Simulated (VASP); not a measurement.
Computed with PBEsol GGA, VASP's PBE PAW potentials (set 64) (plane waves; VASP).

A VASP calculation is set up with these files.

**INCAR**
```
ALGO  =  Normal
EDIFF  =  1E-6
EDIFFG  =  -0.01
ENCUT  =  620
GGA  =  PS
IBRION  =  2
ISIF  =  3
ISMEAR  =  0
LASPH  =  T
LATTICE_CONSTRAINTS  =  .FALSE. .FALSE. .TRUE.
LCHARG  =  F
LMAXMIX  =  4
LREAL  =  F
LWAVE  =  F
NELM  =  100
NSW  =  30
PREC  =  Accurate
SIGMA  =  0.05
SYSTEM  =  GaN
```

**KPOINTS**
```
Automatic mesh
0
Gamma
 7 7 5
0 0 0
```

**POSCAR**
```
GaN
1.0
  3.2117356831   0.0000000000   0.0000000000
  0.0000000000   3.2117356831   0.0000000000
  0.0000000000   0.0000000000   4.4446575227
Ga N
2 2
Cartesian
  3.2117356831   0.0000000000   0.0000000000
  1.6058678416   1.6058678416   2.2223287614
  1.6058678416   3.2117356831   1.1111643807
  3.2117356831   1.6058678416   3.3334931420
```

POTCAR, in this order: Ga_d N (PBE.64 set). Program: vasp_std.

Output of the run:

File OSZICAR:
```
       N       E                     dE             d eps       ncg     rms          rms(c)
DAV:   1     0.272917583148E+03    0.27292E+03   -0.20588E+04  1472   0.332E+03
DAV:   2     0.584344916322E+01   -0.26707E+03   -0.25920E+03  1452   0.545E+02
DAV:   3    -0.284708359804E+02   -0.34314E+02   -0.33903E+02  1542   0.158E+02
DAV:   4    -0.298258501366E+02   -0.13550E+01   -0.13517E+01  1816   0.342E+01
DAV:   5    -0.298497766049E+02   -0.23926E-01   -0.23915E-01  1490   0.413E+00    0.101E+01
DAV:   6    -0.262136298227E+02    0.36361E+01   -0.13106E+01  2412   0.576E+01    0.305E+00
DAV:   7    -0.262887470352E+02   -0.75117E-01   -0.15306E+00  1344   0.109E+01    0.259E+00
DAV:   8    -0.262690270370E+02    0.19720E-01   -0.32110E-01  2346   0.833E+00    0.104E+00
DAV:   9    -0.262413325481E+02    0.27694E-01   -0.12978E-01  2288   0.615E+00    0.301E-01
DAV:  10    -0.262422474512E+02   -0.91490E-03   -0.66548E-03  1448   0.881E-01    0.127E-01
DAV:  11    -0.262421580192E+02    0.89432E-04   -0.89267E-04  2006   0.591E-01    0.189E-02
DAV:  12    -0.262421650942E+02   -0.70750E-05   -0.14232E-04  1470   0.946E-02    0.100E-02
DAV:  13    -0.262421646770E+02    0.41718E-06   -0.15162E-05  1938   0.968E-02    0.172E-03
DAV:  14    -0.262421648087E+02   -0.13165E-06   -0.16899E-06  1032   0.280E-02
   1 F= -.26242165E+02 E0= -.26242165E+02  d E =-.262422E+02
```

### OUTCAR
```
------------------------ aborting loop because EDIFF is reached ----------------------------------------
  FORCE on cell =-STRESS in cart. coord.  units (eV):
  Direction    XX          YY          ZZ          XY          YZ          ZX
  --------------------------------------------------------------------------------------
  Total       -0.7686787     -0.7686787     -0.0355381      0.0000000      0.0000000      0.0000000
  in kB      -26.8619489    -26.8619489     -1.2419023      0.0000000      0.0000000      0.0000000
  external PRESSURE =     -18.3219334 kB  Pullay stress =       0.0000000 kB
  volume of cell :       45.85
      direct lattice vectors                 reciprocal lattice vectors
     3.211735683  0.000000000  0.000000000     0.311358125  0.000000000  0.000000000
     0.000000000  3.211735683  0.000000000     0.000000000  0.311358125  0.000000000
     0.000000000  0.000000000  4.444657523     0.000000000  0.000000000  0.224989213
  FREE ENERGIE OF THE ION-ELECTRON SYSTEM (eV)
  ---------------------------------------------------
  free  energy   TOTEN  =       -26.2421648087 eV

  energy  without entropy=      -26.2421648086  energy(sigma->0) =      -26.24216481

 reached required accuracy - stopping structural energy minimisation
```
(Selected blocks of OUTCAR.)

The compound is GaN in the zinc blende structure, a metastable form; wurtzite is the usual one. This cell is a film held at an in-plane strain of +1 % and +1 %.
